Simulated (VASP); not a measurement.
# Ag36CO in VASP: single point with PBEsol

Aim: the single point of Ag36CO with PBEsol.

Program: VASP 6.6.1. These are calculated values, not measurements. Logs are shortened: lines on timing, memory, paths and dates and some standing lists are left out, and cuts for length are marked.

## Step 1: The cell of the first run

The cell holds a slab with vacuum, 38 atoms: a = 8.676 Å, b = 8.676 Å, c = 27.559 Å, α = 90.00°, β = 90.00°, γ = 60.00°.

## Step 2: Single point, PBEsol

INCAR reads:

```
SYSTEM = Ag36CO
  ALGO = Normal
  DIPOL = 0.5 0.5 0.464
  EDIFF = 1E-6
  ENCUT = 520
  GGA = PS
  IDIPOL = 3
  ISIF = 2
  ISMEAR = -1
  KPAR = 4
  LASPH = .TRUE.
  LCHARG = .FALSE.
  LDIPOL = .TRUE.
  LREAL = Auto
  LWAVE = .FALSE.
  NBANDS = 228
  NELM = 80
  PREC = Accurate
  SIGMA = 0.1
```

KPOINTS reads:

```
k-points
0
G
  4 4 1
  0 0 0
```

POSCAR reads:

```
Ag36CO
1.0
    8.6762002052      0.0000000001      0.0000000000
    4.3381001025      7.5138097861      0.0000000000
    0.0000000000      0.0000000000     27.5587936353
Ag C O
36 1 1
Direct
    0.0000000000      0.0000000000      0.3265745271
    0.1111111111      0.1111111111      0.4122590688
    0.2217162118      0.2217162118      0.4955232418
   -0.0020289785     -0.0020289785      0.5807918600
    0.0000000000      0.3333333333      0.3265745271
    0.1111111111      0.4444444444      0.4122590688
    0.2220277682      0.5556527826      0.4951019066
   -0.0020289785      0.3373912902      0.5807918600
    0.0000000000      0.6666666667      0.3265745271
    0.1111111111      0.7777777778      0.4122590688
    0.2217162118      0.8899009098      0.4955232418
   -0.0001666566      0.6667499950      0.5788236099
    0.3333333333      0.0000000000      0.3265745271
    0.4444444444      0.1111111111      0.4122590688
    0.5556527826      0.2220277682      0.4951019066
    0.3373912902     -0.0020289785      0.5807918600
    0.3333333333      0.3333333333      0.3265745271
    0.4444444444      0.4444444444      0.4122590688
    0.5556527826      0.5556527826      0.4951019066
    0.3343986278      0.3343986278      0.5782613053
    0.3333333333      0.6666666667      0.3265745271
    0.4444444444      0.7777777778      0.4122590688
    0.5537674873      0.8897829230      0.4958099207
    0.3343986278      0.6645360778      0.5782613053
    0.6666666667      0.0000000000      0.3265745271
    0.7777777778      0.1111111111      0.4122590688
    0.8899009098      0.2217162118      0.4955232418
    0.6667499950     -0.0001666566      0.5788236099
    0.6666666667      0.3333333333      0.3265745271
    0.7777777778      0.4444444444      0.4122590688
    0.8897829230      0.5537674873      0.4958099207
    0.6645360778      0.3343986278      0.5782613053
    0.6666666667      0.6666666667      0.3265745271
    0.7777777778      0.7777777778      0.4122590688
    0.8897829230      0.8897829230      0.4958099207
    0.6667499950      0.6667499950      0.5788236099
    0.1111111111      0.1111111111      0.6358413550
    0.1111111111      0.1111111111      0.6780088660
```

Potentials or basis: VASP PAW PBE potentials, release 64 (Ag, C, O).

On the command line:

```sh
> cat potpaw_PBE.64/Ag/POTCAR potpaw_PBE.64/C/POTCAR potpaw_PBE.64/O/POTCAR > POTCAR
> mpirun -np 4 vasp_std > vasp.out
```

OUTCAR:

```text
SYSTEM = Ag36CO
   EDIFF = 1E-6
   ENCUT = 520
   GGA = PS
   ISIF = 2
   ISMEAR = -1
   LASPH = .TRUE.
   LREAL = Auto
   NELM = 80
   PREC = Accurate

 ion  position               nearest neighbor table
   1  0.000  0.000  0.327-  13 2.89  25 2.89   5 2.89   9 2.89  21 2.89  29 2.89   2 2.89  26 2.89
                            10 2.89
   2  0.111  0.111  0.412-  27 2.83  11 2.83   3 2.83  14 2.89  26 2.89   6 2.89  10 2.89  22 2.89
                            30 2.89   1 2.89  13 2.89   5 2.89
   3  0.222  0.222  0.496-   2 2.83  14 2.84   6 2.84  20 2.84  27 2.88  11 2.88  23 2.88  31 2.88
                             8 2.89  16 2.89  15 2.90   7 2.90
   4  0.998  0.998  0.581-  37 2.28  35 2.85  28 2.87  12 2.87  11 2.89  27 2.89  24 2.91  32 2.91
                            16 2.94   8 2.94
   5  0.000  0.333  0.327-  17 2.89  29 2.89   1 2.89  13 2.89  33 2.89   9 2.89   6 2.89  30 2.89
                             2 2.89
   6  0.111  0.444  0.412-   7 2.83   3 2.84  31 2.84  18 2.89  30 2.89   2 2.89  14 2.89  34 2.89
                            10 2.89   5 2.89  17 2.89   9 2.89
   7  0.222  0.556  0.495-  10 2.83   6 2.83  18 2.83  24 2.83  20 2.83  12 2.85  35 2.89  31 2.89
                            19 2.89  15 2.89   3 2.90  11 2.90
   8  0.998  0.337  0.581-  37 2.28  31 2.85  36 2.87  12 2.87  27 2.89   3 2.89  32 2.91  20 2.91
                             4 2.94  16 2.94
   9  0.000  0.667  0.327-  21 2.89  33 2.89   1 2.89  25 2.89  17 2.89   5 2.89  10 2.89  34 2.89
[... 40 lines left out ...]
                            18 2.89
  30  0.778  0.444  0.412-  19 2.83  27 2.84  31 2.84   6 2.89  26 2.89   2 2.89  18 2.89  34 2.89
                            22 2.89  29 2.89   5 2.89  33 2.89
  31  0.890  0.554  0.496-  36 2.84  12 2.84  30 2.84   6 2.84   8 2.85  34 2.85  27 2.88   3 2.88
                            19 2.89   7 2.89  35 2.92  23 2.92
  32  0.665  0.334  0.578-  15 2.83  19 2.83  27 2.84  20 2.86  24 2.86  36 2.89  28 2.89   8 2.91
                             4 2.91
  33  0.667  0.667  0.327-   9 2.89  25 2.89  13 2.89   5 2.89  21 2.89  29 2.89  34 2.89  22 2.89
                            30 2.89
  34  0.778  0.778  0.412-  35 2.85  23 2.85  31 2.85  10 2.89  26 2.89   6 2.89  14 2.89  22 2.89
                            30 2.89  33 2.89   9 2.89  25 2.89
  35  0.890  0.890  0.496-  28 2.84  12 2.84  10 2.84  26 2.84   4 2.85  34 2.85  11 2.88  27 2.88
                            15 2.89   7 2.89  23 2.92  31 2.92
  36  0.667  0.667  0.579-  31 2.84  23 2.84  19 2.85   8 2.87  16 2.87  12 2.89  28 2.89  24 2.89
                            32 2.89
  37  0.111  0.111  0.636-  38 1.16  16 2.28   8 2.28   4 2.28
  38  0.111  0.111  0.678-  37 1.16

  LATTYP: Found a hexagonal cell.
 ALAT       =     8.6762002052
 C/A-ratio  =     3.1763667255

  Lattice vectors:

 A1 = (  -4.3381001025,  -7.5138097861,   0.0000000000)
 A2 = (   8.6762002052,   0.0000000001,   0.0000000000)
 A3 = (   0.0000000000,   0.0000000000,  27.5587936353)

Analysis of symmetry for initial positions (statically):
=====================================================================
 Subroutine PRICEL returns:
 Original cell was already a primitive cell.

 Routine SETGRP: Setting up the symmetry group for a
 hexagonal supercell.

 Subroutine GETGRP returns: Found  6 space group operations
 (whereof  2 operations were pure point group operations)
 out of a pool of 24 trial point group operations.

The static configuration has the point symmetry C_1h.
 The point group associated with its full space group is C_3v.

Analysis of symmetry for dynamics (positions and initial velocities):
=====================================================================
 Subroutine PRICEL returns:
 Original cell was already a primitive cell.

 Routine SETGRP: Setting up the symmetry group for a
 hexagonal supercell.

 Subroutine GETGRP returns: Found  6 space group operations
 (whereof  2 operations were pure point group operations)
 out of a pool of 24 trial point group operations.

The dynamic configuration has the point symmetry C_1h.
 The point group associated with its full space group is C_3v.

 Subroutine INISYM returns: Found  6 space group operations
 (whereof  2 operations are pure point group operations),
 and found     1 'primitive' translations

----------------------------------------------------------------------------------------

                                     Primitive cell

  volume of cell :    1796.5941

  direct lattice vectors                    reciprocal lattice vectors
     8.676200205  0.000000000  0.000000000     0.115257829 -0.066544139  0.000000000
     4.338100103  7.513809786  0.000000000    -0.000000000  0.133088277  0.000000000
     0.000000000  0.000000000 27.558793635     0.000000000  0.000000000  0.036286059

  length of vectors
     8.676200205  8.676200205 27.558793635     0.133088277  0.133088277  0.036286059

  position of ions in fractional coordinates (direct lattice)
     0.000000000  0.000000000  0.326574527
     0.111111111  0.111111111  0.412259069
     0.221716212  0.221716212  0.495523242
     0.997971021  0.997971021  0.580791860
     0.000000000  0.333333333  0.326574527
     0.111111111  0.444444444  0.412259069
[... 30 lines left out ...]
     0.111111111  0.111111111  0.635841355
     0.111111111  0.111111111  0.678008866

  ion indices of the primitive-cell ions
   primitive index   ion index
                 1           1
                 2           2
                 3           3
                 4           4
                 5           5
                 6           6
[... 30 lines left out ...]
                37          37
                38          38

----------------------------------------------------------------------------------------

 KPOINTS: k-points

Automatic generation of k-mesh.
 Grid dimensions read from file:
 generate k-points for:    4    4    1

 Generating k-lattice:

  Cartesian coordinates                     Fractional coordinates (reciprocal lattice)
     0.028814457 -0.016636035  0.000000000     0.250000000  0.000000000  0.000000000
    -0.000000000  0.033272069  0.000000000     0.000000000  0.250000000  0.000000000
     0.000000000  0.000000000  0.036286059     0.000000000  0.000000000  1.000000000

  Length of vectors
     0.033272069  0.033272069  0.036286059

  Shift w.r.t. Gamma in fractional coordinates (k-lattice)
     0.000000000  0.000000000  0.000000000

 Subroutine IBZKPT returns following result:
 ===========================================

 Found      4 irreducible k-points:

 Following reciprocal coordinates:
            Coordinates               Weight
  0.000000  0.000000  0.000000      1.000000
  0.250000  0.000000  0.000000      6.000000
  0.500000  0.000000  0.000000      3.000000
  0.500000  0.250000  0.000000      6.000000
   k-points           NKPTS =      4   k-points in BZ     NKDIM =      4   number of bands    NBANDS=    228
   number of dos      NEDOS =    301   number of ions     NIONS =     38
   total plane-waves  NPLWV = ******
   dimension x,y,z NGX =    70 NGY =   70 NGZ =  210
   dimension x,y,z NGXF=   140 NGYF=  140 NGZF=  420
   ions per type =              36   1   1
   NGX,Y,Z   is equivalent  to a cutoff of  13.41, 13.41, 12.67 a.u.
   NGXF,Y,Z  is equivalent  to a cutoff of  26.83, 26.83, 25.34 a.u.
 SYSTEM =  Ag36CO
   PREC   = accura    normal or accurate (medium, high low for compatibility)
   ISTART =      0    job   : 0-new  1-cont  2-samecut
   ICHARG =      2    charge: 1-file 2-atom 10-const
   ISPIN  =      1    spin polarized calculation?
   LNONCOLLINEAR =      F non collinear calculations
   LSORBIT =      F    spin-orbit coupling
   LASPH  =      T    aspherical Exc in radial PAW
   ENCUT  =  520.0 eV  38.22 Ry    6.18 a.u.  16.13 16.13 51.24*2*pi/ulx,y,z
   NELM   =     80;   NELMIN=  2; NELMDL= -5     # of ELM steps
   EDIFF  = 0.1E-05   stopping-criterion for ELM
   LREAL  =      T    real-space projection
   EDIFFG = 0.1E-04   stopping-criterion for IOM
   NSW    =      0    number of steps for IOM
[... 5 lines left out ...]
   TEBEG  =    0.0;   TEEND  =   0.0 temperature during run
   PSTRESS=    0.0 pullay stress
   NELECT =     406.0000    total number of electrons
   NUPDOWN=      -1.0000    fix difference up-down
   EMIN   =  10.00;   EMAX   =-10.00  energy-range for DOS
   EFERMI =   0.00;   METHOD = LEGACY
   ISMEAR =    -1;   SIGMA  =   0.10  broadening in eV -4-tet -1-fermi 0-gaus
   EFERMI_NEDOS =   21; number of points for ismear=-14 and -15
   IALGO  =     38    algorithm
   IMIX   =      4    mixing-type and parameters
     AMIX     =   0.40;   BMIX     =  1.00
     AMIX_MAG =   1.60;   BMIX_MAG =  1.00
  volume/ion in A,a.u.               =      47.28       319.05
  Fermi-wavevector in a.u.,A,eV,Ry     =   0.997165  1.884368 13.528780  0.994337
  Thomas-Fermi vector in A             =   2.129302
   LORBIT       =      0    0 simple, 1 ext, 2 COOP (PROOUT), +10 PAW based schemes
   GGA     = PS    functional components
   LHFCALC =     F    Hartree Fock is set to
   AEXX    =    0.0000 exact exchange contribution
   IVDW    =     0    specifies the selected vdW correction
   LEPSILON=     F    determine dielectric tensor
   LRPA    =     F    only Hartree local field effects (RPA)
 non-spin polarized calculation
  energy-cutoff  :      520.00
  volume of cell :     1796.59
 maximum number of plane-waves:     48420
 NGX is ok and might be reduce to    70
   NGX = 33   NGY = 33   NGZ =103

 dipolmoment           0.000000      0.000000     -0.050342 electrons x Angstroem

 number of electron     406.0000058 magnetization

 dipolmoment           0.000000      0.000000      0.047741 electrons x Angstroem

 Free energy of the ion-electron system (eV)
  ---------------------------------------------------
  ext. energy  EPLUGINS =         0.00000000
  ---------------------------------------------------
  free energy    TOTEN  =      -126.69254569 eV

  energy without entropy =     -126.34091492  energy(sigma->0) =     -126.51673031

 E-fermi :  -0.1146     XC(G=0):  -4.9349

 val. band max:       -0.1279176397   @ k =   0.5000   0.0000   0.0000
 cond. band min:      -0.0520299005   @ k =   0.0000   0.0000   0.0000
 fundamental gap:      0.0758877392
 Fermi energy:        -0.1145709905

 k-point     1 :       0.0000    0.0000    0.0000
  band No.  band energies     occupation
      1     -24.2725      2.00000
      2     -10.2800      2.00000
      3      -7.8725      2.00000
      4      -7.5592      2.00000
      5      -7.4975      2.00000
      6      -7.4975      2.00000
[... 861 lines left out ...]
    214       1.5547      0.00000
    215       1.6627      0.00000
 [bands above 215 left out]

------------------------ aborting loop because EDIFF is reached ----------------------------------------

 vacuum level on the upper side and lower side of the slab       (xc-potential included)        -0.070        -0.203

  FORCE on cell =-STRESS in cart. coord.  units (eV):
  Direction    XX          YY          ZZ          XY          YZ          ZX
  --------------------------------------------------------------------------------------
  -------------------------------------------------------------------------------------
  Total      -16.2288479    -16.2288479     -3.5580499      0.0000000      0.0000000     -0.0000000
  in kB      -14.4726583    -14.4726583     -3.1730188      0.0000000      0.0000000     -0.0000000
  external PRESSURE =     -10.7061118 kB  Pullay stress =       0.0000000 kB

 VOLUME and BASIS-vectors are now :
 -----------------------------------------------------------------------------
  energy-cutoff  :      520.00
  volume of cell :     1796.59
      direct lattice vectors                 reciprocal lattice vectors
     8.676200205  0.000000000  0.000000000     0.115257829 -0.066544139  0.000000000
     4.338100103  7.513809786  0.000000000    -0.000000000  0.133088277  0.000000000
     0.000000000  0.000000000 27.558793635     0.000000000  0.000000000  0.036286059

 POSITION                                       TOTAL-FORCE (eV/Angst)
 -----------------------------------------------------------------------------------
      0.00000      0.00000      9.00000        -0.013636     -0.007873      0.153872
      1.44603      0.83487     11.36136        -0.000000     -0.000000     -0.171336
      2.88548      1.66593     13.65602         0.001119      0.000646      0.000550
     12.98789      7.49856     16.00592        -0.001374     -0.000794     -0.008663
      1.44603      2.50460      9.00000        -0.000000      0.015745      0.153872
      2.89207      3.33947     11.36136        -0.002567      0.010628     -0.182432
[... 30 lines left out ...]
      1.44603      0.83487     17.52302        -0.000000     -0.000000     -0.840802
      1.44603      0.83487     18.68511        -0.000000     -0.000000      0.838294
 -----------------------------------------------------------------------------------
    total drift:                               -0.000081     -0.000047      0.005691

  FREE ENERGIE OF THE ION-ELECTRON SYSTEM (eV)
  ---------------------------------------------------
  free  energy   TOTEN  =      -126.6925456940 eV

  energy  without entropy=     -126.3409149192  energy(sigma->0) =     -126.51673031

 vacuum level on the upper side and lower side of the slab         4.477         4.342
```

Wall time 36 min (4 MPI ranks of Intel Xeon Platinum 8259CL at 2.50GHz (Skylake/Cascade Lake), shared host); peak memory 2.6 GiB.

What came out:

```
Free energy            : -126.6925 eV
Largest force          : 0.841 eV/Å
Band gap on the k mesh : zero (bands 203 and 204 overlap by 0.54 eV)
```

Forces in eV/Å, atoms in the order of the input:
```
Ag  -0.014 -0.008  0.154
Ag   0.000  0.000 -0.171
Ag   0.001  0.001  0.001
Ag  -0.001 -0.001 -0.009
Ag   0.000  0.016  0.154
Ag  -0.003  0.011 -0.182
Ag   0.000  0.000 -0.001
Ag   0.000  0.002 -0.009
Ag  -0.009  0.005  0.188
Ag  -0.010 -0.003 -0.182
Ag   0.000 -0.001  0.001
Ag   0.000  0.000 -0.008
Ag   0.014 -0.008  0.154
Ag   0.008 -0.008 -0.182
Ag   0.000  0.000 -0.001
Ag   0.001 -0.001 -0.009
Ag   0.000  0.000  0.187
Ag   0.000  0.000 -0.201
Ag   0.000  0.000 -0.001
Ag  -0.001  0.000 -0.006
Ag   0.000  0.000  0.187
Ag   0.010 -0.003 -0.182
Ag   0.002 -0.001  0.002
Ag   0.000  0.001 -0.006
Ag   0.000 -0.010  0.188
Ag  -0.008 -0.008 -0.182
Ag  -0.001  0.001  0.001
Ag   0.000 -0.001 -0.008
Ag   0.000  0.000  0.187
Ag   0.003  0.011 -0.182
Ag   0.000  0.002  0.002
Ag   0.001  0.000 -0.006
Ag   0.009  0.005  0.188
Ag   0.000  0.000 -0.052
Ag  -0.002 -0.001  0.002
Ag   0.000  0.000 -0.008
C    0.000  0.000 -0.841
O    0.000  0.000  0.838
```

Levels at points of the mesh, in eV from the Fermi level:
| k point | band 201 | band 202 | band 203 | band 204 | band 205 | band 206 |
| --- | --- | --- | --- | --- | --- | --- |
| (0.00, 0.00, 0.00) | -0.81 | -0.59 | -0.59 | -0.42 | -0.42 | -0.40 |
| (0.50, 0.00, 0.00) | -0.31 | -0.17 | -0.01 | 0.21 | 0.28 | 0.30 |

Caveat: the PAW data sets were made with another functional, which shifts forces and pressure a little.
